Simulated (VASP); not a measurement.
Energy against volume of Mg2Si (antifluorite). Computed with SCAN meta-GGA, VASP's PBE PAW potentials (set 64) (plane waves; VASP 6.6.1).

```tsv
V (Å³/atom)	E (eV/atom)
19.706	-6.82022
20.335	-6.83235
20.964	-6.83627
21.593	-6.83310
22.222	-6.82381
```

Fit a third-order Birch-Murnaghan equation of state.

volume per atom: 20.98 Å³/atom
bulk modulus: 59.9 GPa
pressure derivative of the bulk modulus: 3.90
lattice constant a: 6.314 Å

The compound is Mg2Si in the antifluorite structure. It was relaxed first.
